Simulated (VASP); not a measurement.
All values below come from PBE GGA, VASP's PBE PAW potentials (set 64) (plane waves; VASP).

Input for VASP

POSCAR:
```
Y
1
    3.6500000000    -6.3219860000     0.0000000000
    3.6500000000     6.3219860000     0.0000000000
    0.0000000000     0.0000000000    11.4600000000
Y
16
Direct
  0.1666660000   0.3333340000   0.1250000000
  0.1666660000   0.3333340000   0.6250000000
  0.1666660000   0.8333340000   0.1250000000
  0.1666660000   0.8333340000   0.6250000000
  0.6666660000   0.3333340000   0.1250000000
  0.6666660000   0.3333340000   0.6250000000
  0.6666660000   0.8333340000   0.1250000000
  0.6666660000   0.8333340000   0.6250000000
  0.3333340000   0.1666660000   0.3750000000
  0.3333340000   0.1666660000   0.8750000000
  0.3333340000   0.6666660000   0.3750000000
  0.3333340000   0.6666660000   0.8750000000
  0.8333340000   0.1666660000   0.3750000000
  0.8333340000   0.1666660000   0.8750000000
  0.8333340000   0.6666660000   0.3750000000
  0.8333340000   0.6666660000   0.8750000000
```

### INCAR
```
SYSTEM = Y
PREC = Normal; ENCUT = 300; LREAL = Auto
ISYM = 0
EDIFF = 1E-5; NELM = 100; NELMIN = 4
ALGO = Fast
ISMEAR = -1; SIGMA = 0.1034
GGA = PE
RANDOM_SEED = 457702 0 0
IBRION = 0; NSW = 50; ISIF = 2
POTIM = 2; TEBEG = 1200; TEEND = 1200
MDALGO = 2; SMASS = -3
LWAVE = .False.; LCHARG = .False.
```

### KPOINTS
```
Automatic mesh
0
Gamma
1 1 1
0 0 0
```

POTCAR, in this order: Y_sv (PBE.64 set). Program: vasp_gam.

The resulting files:

File OUTCAR:
```
 ion  position               nearest neighbor table
   1  0.167  0.333  0.125-  11 3.56  12 3.56  13 3.56  14 3.56   9 3.56  10 3.56   7 3.65   7 3.65
                             3 3.65   3 3.65   5 3.65   5 3.65
   2  0.167  0.333  0.625-  11 3.56  12 3.56  13 3.56  14 3.56   9 3.56  10 3.56   8 3.65   8 3.65
                             4 3.65   4 3.65   6 3.65   6 3.65
   3  0.167  0.833  0.125-   9 3.56  10 3.56  15 3.56  16 3.56  11 3.56  12 3.56   5 3.65   5 3.65
                             7 3.65   1 3.65   7 3.65   1 3.65
   4  0.167  0.833  0.625-   9 3.56  10 3.56  15 3.56  16 3.56  11 3.56  12 3.56   6 3.65   6 3.65
                             8 3.65   2 3.65   8 3.65   2 3.65
   5  0.667  0.333  0.125-   9 3.56  10 3.56  15 3.56  16 3.56  13 3.56  14 3.56   3 3.65   3 3.65
                             7 3.65   7 3.65   1 3.65   1 3.65
   6  0.667  0.333  0.625-   9 3.56  10 3.56  15 3.56  16 3.56  13 3.56  14 3.56   4 3.65   4 3.65
                             8 3.65   8 3.65   2 3.65   2 3.65
   7  0.667  0.833  0.125-  11 3.56  12 3.56  13 3.56  14 3.56  15 3.56  16 3.56   1 3.65   1 3.65
                             5 3.65   5 3.65   3 3.65   3 3.65
   8  0.667  0.833  0.625-  11 3.56  12 3.56  13 3.56  14 3.56  15 3.56  16 3.56   2 3.65   2 3.65
                             6 3.65   6 3.65   4 3.65   4 3.65
   9  0.333  0.167  0.375-   3 3.56   4 3.56   5 3.56   6 3.56   1 3.56   2 3.56  15 3.65  15 3.65
                            11 3.65  11 3.65  13 3.65  13 3.65
  10  0.333  0.167  0.875-   3 3.56   4 3.56   5 3.56   6 3.56   1 3.56   2 3.56  16 3.65  16 3.65
                            12 3.65  12 3.65  14 3.65  14 3.65
  11  0.333  0.667  0.375-   1 3.56   2 3.56   7 3.56   8 3.56   3 3.56   4 3.56  13 3.65  13 3.65
                            15 3.65   9 3.65  15 3.65   9 3.65
  12  0.333  0.667  0.875-   1 3.56   2 3.56   7 3.56   8 3.56   3 3.56   4 3.56  14 3.65  14 3.65
                            16 3.65  10 3.65  16 3.65  10 3.65
  13  0.833  0.167  0.375-   1 3.56   2 3.56   7 3.56   8 3.56   5 3.56   6 3.56  11 3.65  11 3.65
                            15 3.65  15 3.65   9 3.65   9 3.65
  14  0.833  0.167  0.875-   1 3.56   2 3.56   7 3.56   8 3.56   5 3.56   6 3.56  12 3.65  12 3.65
                            16 3.65  16 3.65  10 3.65  10 3.65
  15  0.833  0.667  0.375-   3 3.56   4 3.56   5 3.56   6 3.56   7 3.56   8 3.56   9 3.65   9 3.65
                            13 3.65  13 3.65  11 3.65  11 3.65
  16  0.833  0.667  0.875-   3 3.56   4 3.56   5 3.56   6 3.56   7 3.56   8 3.56  10 3.65  10 3.65
                            14 3.65  14 3.65  12 3.65  12 3.65
 Subroutine IBZKPT returns following result:
 Found      1 irreducible k-points:

 Following reciprocal coordinates:
            Coordinates               Weight
  0.000000  0.000000  0.000000      1.000000
   k-points           NKPTS =      1   k-points in BZ     NKDIM =      1   number of bands    NBANDS=    105
...
```

### OSZICAR
```
...
RMM:   4    -0.109099646467E+03   -0.18546E-04   -0.19179E-04   323   0.306E-02    0.144E-02
RMM:   5    -0.109099656996E+03   -0.10530E-04   -0.10487E-04   223   0.175E-02    0.120E-02
RMM:   6    -0.109099659856E+03   -0.28595E-05   -0.45992E-05   196   0.128E-02
     39 T=   258. E= -.10859913E+03 F= -.10909966E+03 E0= -.10859480E+03  EK= 0.50053E+00 SP= 0.00E+00 SK= 0.00E+00
       N       E                     dE             d eps       ncg     rms          rms(c)
DAV:   1    -0.109152492768E+03   -0.52836E-01   -0.14285E-02   236   0.212E+00    0.477E-02
RMM:   2    -0.109153148685E+03   -0.65592E-03   -0.66624E-03   266   0.191E-01    0.512E-02
RMM:   3    -0.109153191915E+03   -0.43231E-04   -0.54389E-04   283   0.665E-02    0.247E-02
RMM:   4    -0.109153216695E+03   -0.24780E-04   -0.25343E-04   301   0.352E-02    0.159E-02
RMM:   5    -0.109153232272E+03   -0.15577E-04   -0.15035E-04   234   0.205E-02    0.145E-02
RMM:   6    -0.109153236390E+03   -0.41182E-05   -0.58611E-05   214   0.144E-02
     40 T=   286. E= -.10859912E+03 F= -.10915324E+03 E0= -.10864732E+03  EK= 0.55412E+00 SP= 0.00E+00 SK= 0.00E+00
       N       E                     dE             d eps       ncg     rms          rms(c)
DAV:   1    -0.109210527016E+03   -0.57295E-01   -0.63290E-03   228   0.223E+00    0.281E-02
RMM:   2    -0.109211194460E+03   -0.66744E-03   -0.67134E-03   265   0.169E-01    0.258E-02
RMM:   3    -0.109211243297E+03   -0.48837E-04   -0.56415E-04   259   0.626E-02    0.142E-02
RMM:   4    -0.109211259930E+03   -0.16633E-04   -0.17942E-04   290   0.289E-02    0.125E-02
RMM:   5    -0.109211269504E+03   -0.95744E-05   -0.96840E-05   214   0.165E-02
     41 T=   316. E= -.10859909E+03 F= -.10921127E+03 E0= -.10870413E+03  EK= 0.61218E+00 SP= 0.00E+00 SK= 0.00E+00
       N       E                     dE             d eps       ncg     rms          rms(c)
DAV:   1    -0.109272128460E+03   -0.60869E-01   -0.18399E-02   275   0.232E+00    0.350E-02
RMM:   2    -0.109272923795E+03   -0.79533E-03   -0.80507E-03   267   0.211E-01    0.265E-02
RMM:   3    -0.109272980428E+03   -0.56633E-04   -0.70747E-04   277   0.754E-02    0.214E-02
RMM:   4    -0.109273016361E+03   -0.35934E-04   -0.35139E-04   311   0.408E-02    0.156E-02
RMM:   5    -0.109273036467E+03   -0.20106E-04   -0.19430E-04   259   0.243E-02    0.109E-02
RMM:   6    -0.109273043377E+03   -0.69104E-05   -0.81765E-05   227   0.166E-02
     42 T=   348. E= -.10859903E+03 F= -.10927304E+03 E0= -.10876457E+03  EK= 0.67401E+00 SP= 0.00E+00 SK= 0.00E+00
       N       E                     dE             d eps       ncg     rms          rms(c)
DAV:   1    -0.109337164514E+03   -0.64128E-01   -0.89170E-03   274   0.243E+00    0.311E-02
RMM:   2    -0.109337743697E+03   -0.57918E-03   -0.58721E-03   267   0.175E-01    0.242E-02
RMM:   3    -0.109337790203E+03   -0.46505E-04   -0.53487E-04   274   0.620E-02    0.182E-02
RMM:   4    -0.109337810892E+03   -0.20689E-04   -0.21325E-04   317   0.316E-02    0.163E-02
RMM:   5    -0.109337821630E+03   -0.10738E-04   -0.11323E-04   241   0.181E-02    0.109E-02
RMM:   6    -0.109337825685E+03   -0.40548E-05   -0.51637E-05   195   0.126E-02
     43 T=   381. E= -.10859900E+03 F= -.10933783E+03 E0= -.10882791E+03  EK= 0.73883E+00 SP= 0.00E+00 SK= 0.00E+00
       N       E                     dE             d eps       ncg     rms          rms(c)
DAV:   1    -0.109404242542E+03   -0.66421E-01   -0.84652E-03   274   0.254E+00    0.345E-02
RMM:   2    -0.109404796613E+03   -0.55407E-03   -0.56126E-03   268   0.171E-01    0.285E-02
RMM:   3    -0.109404837050E+03   -0.40437E-04   -0.46479E-04   263   0.593E-02    0.184E-02
RMM:   4    -0.109404852441E+03   -0.15391E-04   -0.16535E-04   309   0.287E-02    0.112E-02
RMM:   5    -0.109404861805E+03   -0.93635E-05   -0.96645E-05   209   0.160E-02
     44 T=   416. E= -.10859897E+03 F= -.10940486E+03 E0= -.10889343E+03  EK= 0.80589E+00 SP= 0.00E+00 SK= 0.00E+00
       N       E                     dE             d eps       ncg     rms          rms(c)
DAV:   1    -0.109471870362E+03   -0.67018E-01   -0.39436E-03   211   0.265E+00    0.387E-02
RMM:   2    -0.109473287830E+03   -0.14175E-02   -0.14291E-02   268   0.222E-01    0.361E-02
RMM:   3    -0.109473389662E+03   -0.10183E-03   -0.10925E-03   254   0.838E-02    0.197E-02
RMM:   4    -0.109473409124E+03   -0.19462E-04   -0.22797E-04   291   0.320E-02    0.161E-02
RMM:   5    -0.109473417871E+03   -0.87465E-05   -0.10063E-04   218   0.178E-02    0.836E-03
RMM:   6    -0.109473421237E+03   -0.33658E-05   -0.50591E-05   174   0.116E-02
     45 T=   451. E= -.10859897E+03 F= -.10947342E+03 E0= -.10896037E+03  EK= 0.87445E+00 SP= 0.00E+00 SK= 0.00E+00
       N       E                     dE             d eps       ncg     rms          rms(c)
DAV:   1    -0.109541505984E+03   -0.68088E-01   -0.24059E-02   290   0.275E+00    0.534E-02
RMM:   2    -0.109542626802E+03   -0.11208E-02   -0.11451E-02   268   0.253E-01    0.329E-02
RMM:   3    -0.109542703900E+03   -0.77098E-04   -0.90837E-04   279   0.855E-02    0.269E-02
RMM:   4    -0.109542739030E+03   -0.35130E-04   -0.36059E-04   326   0.427E-02    0.175E-02
RMM:   5    -0.109542757427E+03   -0.18397E-04   -0.18620E-04   252   0.235E-02    0.127E-02
RMM:   6    -0.109542763186E+03   -0.57588E-05   -0.78299E-05   240   0.165E-02
     46 T=   487. E= -.10859893E+03 F= -.10954276E+03 E0= -.10902804E+03  EK= 0.94383E+00 SP= 0.00E+00 SK= 0.00E+00
       N       E                     dE             d eps       ncg     rms          rms(c)
DAV:   1    -0.109611132403E+03   -0.68375E-01   -0.14428E-02   244   0.286E+00    0.414E-02
RMM:   2    -0.109612029916E+03   -0.89751E-03   -0.90653E-03   267   0.220E-01    0.251E-02
RMM:   3    -0.109612097478E+03   -0.67563E-04   -0.78895E-04   279   0.787E-02    0.193E-02
RMM:   4    -0.109612135109E+03   -0.37630E-04   -0.37374E-04   327   0.420E-02    0.146E-02
RMM:   5    -0.109612155246E+03   -0.20138E-04   -0.19017E-04   253   0.241E-02    0.117E-02
RMM:   6    -0.109612163455E+03   -0.82089E-05   -0.92602E-05   241   0.170E-02
     47 T=   523. E= -.10859884E+03 F= -.10961216E+03 E0= -.10909575E+03  EK= 0.10133E+01 SP= 0.00E+00 SK= 0.00E+00
       N       E                     dE             d eps       ncg     rms          rms(c)
DAV:   1    -0.109679836420E+03   -0.67681E-01   -0.12047E-02   250   0.297E+00    0.411E-02
RMM:   2    -0.109680838242E+03   -0.10018E-02   -0.10115E-02   267   0.225E-01    0.290E-02
RMM:   3    -0.109680912305E+03   -0.74063E-04   -0.83634E-04   274   0.782E-02    0.266E-02
RMM:   4    -0.109680940205E+03   -0.27900E-04   -0.29044E-04   314   0.384E-02    0.224E-02
RMM:   5    -0.109680955879E+03   -0.15674E-04   -0.15982E-04   250   0.213E-02    0.203E-02
RMM:   6    -0.109680960508E+03   -0.46293E-05   -0.69995E-05   228   0.153E-02
     48 T=   558. E= -.10859879E+03 F= -.10968096E+03 E0= -.10916283E+03  EK= 0.10822E+01 SP= 0.00E+00 SK= 0.00E+00
       N       E                     dE             d eps       ncg     rms          rms(c)
DAV:   1    -0.109747240336E+03   -0.66284E-01   -0.13400E-02   267   0.305E+00    0.603E-02
RMM:   2    -0.109748295731E+03   -0.10554E-02   -0.10770E-02   266   0.232E-01    0.389E-02
RMM:   3    -0.109748378268E+03   -0.82537E-04   -0.90894E-04   273   0.810E-02    0.314E-02
RMM:   4    -0.109748411475E+03   -0.33207E-04   -0.34765E-04   315   0.401E-02    0.146E-02
RMM:   5    -0.109748429638E+03   -0.18163E-04   -0.17364E-04   254   0.222E-02    0.112E-02
RMM:   6    -0.109748435943E+03   -0.63053E-05   -0.72446E-05   232   0.155E-02
     49 T=   593. E= -.10859873E+03 F= -.10974844E+03 E0= -.10922861E+03  EK= 0.11497E+01 SP= 0.00E+00 SK= 0.00E+00
       N       E                     dE             d eps       ncg     rms          rms(c)
DAV:   1    -0.109811983967E+03   -0.63554E-01   -0.10300E-02   252   0.315E+00    0.431E-02
RMM:   2    -0.109813787768E+03   -0.18038E-02   -0.18194E-02   267   0.266E-01    0.399E-02
RMM:   3    -0.109813910590E+03   -0.12282E-03   -0.13446E-03   268   0.954E-02    0.222E-02
RMM:   4    -0.109813937865E+03   -0.27275E-04   -0.31589E-04   302   0.395E-02    0.157E-02
RMM:   5    -0.109813952224E+03   -0.14359E-04   -0.15693E-04   247   0.207E-02    0.123E-02
RMM:   6    -0.109813956475E+03   -0.42509E-05   -0.63946E-05   197   0.138E-02
     50 T=   627. E= -.10859867E+03 F= -.10981396E+03 E0= -.10929246E+03  EK= 0.12153E+01 SP= 0.00E+00 SK= 0.00E+00
```

**OUTCAR**
```
------------------------ aborting loop because EDIFF is reached ----------------------------------------
  FORCE on cell =-STRESS in cart. coord.  units (eV):
  Direction    XX          YY          ZZ          XY          YZ          ZX
  --------------------------------------------------------------------------------------
  Total      -24.7689223    -26.2314303     -6.4617537      0.2106716      0.6151714     -0.8025032
  in kB      -75.0337557    -79.4642057    -19.5749191      0.6381982      1.8635701     -2.4310636
  external PRESSURE =     -58.0242935 kB  Pullay stress =       0.0000000 kB
  kinetic pressure (ideal gas correction) =      2.39 kB
  total pressure  =    -55.63 kB
  Total+kin.   -72.483     -78.070     -16.349      -0.646       1.039      -1.515
  volume of cell :      528.88
      direct lattice vectors                 reciprocal lattice vectors
     3.650000000 -6.321986000  0.000000000     0.136986301 -0.079089071  0.000000000
     3.650000000  6.321986000  0.000000000     0.136986301  0.079089071  0.000000000
     0.000000000  0.000000000 11.460000000     0.000000000  0.000000000  0.087260035
 POSITION                                       TOTAL-FORCE (eV/Angst)
 -----------------------------------------------------------------------------------
      1.97646      1.15012      1.47500        -0.045386     -0.679758     -0.355884
      1.67157      1.17953      7.24621         0.310965     -0.158604     -0.396397
      3.68009      4.14552      1.33942         0.359329     -0.093429      0.298811
      3.66534      4.38589      7.21707        -0.456525     -0.175006     -0.382574
      3.90298     -2.26430      1.39651        -0.540767      0.400824      0.177869
      3.35784     -1.87476      7.10255         0.916538     -0.577802      0.322176
      5.69360      0.90241      1.40955        -0.474992      0.401133      0.019486
      5.47835      1.10264      7.26382        -0.512776      0.278167     -0.479223
      1.70772     -1.13148      4.03072        -0.085345      0.411961      1.303856
      1.99111     -1.09238     10.12954        -0.418147      0.119093     -0.268183
      3.65574      2.16237      4.36612        -0.591608     -0.323572     -0.330500
      3.77615      1.96447     10.04382        -0.175714      0.476468      0.042352
      3.42573     -4.32132      4.33163         0.517925      0.513920     -0.191632
      3.66329     -4.18844     10.08908         0.422278     -0.314276     -0.323545
      5.19411     -0.99705      4.27006         0.846081     -0.348599      0.184086
      5.55994     -1.12322      9.96890        -0.067963      0.068079      0.381559
 -----------------------------------------------------------------------------------
    total drift:                                0.003892     -0.001402      0.002258
  FREE ENERGIE OF THE ION-ELECTRON SYSTEM (eV)
  ---------------------------------------------------
  free  energy   TOTEN  =      -109.8139564754 eV

  energy  without entropy=     -108.7709671298  energy(sigma->0) =     -109.29246180
  ENERGY OF THE ELECTRON-ION-THERMOSTAT SYSTEM (eV)
  ---------------------------------------------------
% ion-electron   TOTEN  =      -109.813956  see above
  kinetic energy EKIN   =         1.215284
  kin. lattice  EKIN_LAT=         0.000000  (temperature  626.79 K)
  nose potential ES     =         0.000000
  nose kinetic   EPS    =         0.000000
  ---------------------------------------------------
  total energy   ETOTAL =      -108.598673 eV
```
(Selected blocks of OUTCAR.)

### CONTCAR
```
Y
   1.00000000000000
     3.6499999999999999   -6.3219859999999999    0.0000000000000000
     3.6499999999999999    6.3219859999999999    0.0000000000000000
     0.0000000000000000    0.0000000000000000   11.4600000000000009
  Y
    16
Direct
     0.1797865233570888    0.3617104050197802    0.1287088382024526
     0.1356936074836477    0.3222696931206384    0.6323041377739708
     0.1762560041386920    0.8319867132998114    0.1168779205470272
     0.1552254143742702    0.8489780874411518    0.6297618613394296
     0.7137369637657394    0.3555737657558026    0.1218591577805754
     0.6082506487129354    0.3117042564705312    0.6197690260666224
     0.7085750197808161    0.8513165211715564    0.1229972721154689
     0.6632511955314161    0.8376654515291186    0.6338408430127624
     0.3234217329517139    0.1444457223474255    0.3517203752625737
     0.3591499877202557    0.1863586672466623    0.8839041492255899
     0.3297661914097682    0.6718055370320015    0.3809874306689707
     0.3619125971072306    0.6726490385010351    0.8764237648959760
     0.8110466362277186    0.1275090026270204    0.3779784043528285
     0.8330796109272761    0.1705604930079527    0.8803738718909886
     0.7903781727233935    0.6326664224004618    0.3726060014891137
     0.8504696937880377    0.6728002230290505    0.8698869453756499
```

The Γ point alone is far too coarse for a 16-atom cell of a metal, so the energies, forces and large, anisotropic stress aren't converged and shouldn't be read as properties of yttrium. With SMASS = -3 the run has no thermostat: 1200 K sets only the starting velocities.

At this cut-off the stress also carries a Pulay error, which pulls relaxed volumes low.

The cell is a supercell, built from Y (hcp). Its lattice is the typed one, not relaxed at this level.
